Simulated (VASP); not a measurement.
Given:

```
Al3Ni2
1.0
    2.01829    -3.49579     0.00000
    2.01829     3.49579     0.00000
    0.00000     0.00000     4.91811
Al Ni
3 2
Direct
  0.00000   0.00000   0.00000
  0.33333   0.66667   0.64749
  0.66667   0.33333   0.35251
  0.33333   0.66667   0.14678
  0.66667   0.33333   0.85322
```

Computed with PBE GGA, VASP's PBE PAW potentials (set 64) (plane waves; VASP 6.6.1). Settings: 400 eV cut-off, 6×6×4 Γ-centred mesh, Gaussian smearing of 0.050 eV, potentials Al Ni.

Problem. Give the stress tensor in GPa (positive for a compressed cell).

Solution. 
```
 0.71   0.00   0.00
 0.00   0.71   0.00
 0.00   0.00  -1.84
```
The pressure is its mean diagonal, -0.14 GPa.

The compound is Al3Ni2 in the sg164 structure. It was relaxed first. The run is not spin-polarised, so no magnetic state was tried. The electron count is odd and the run is not spin-polarised, which forces a metal.
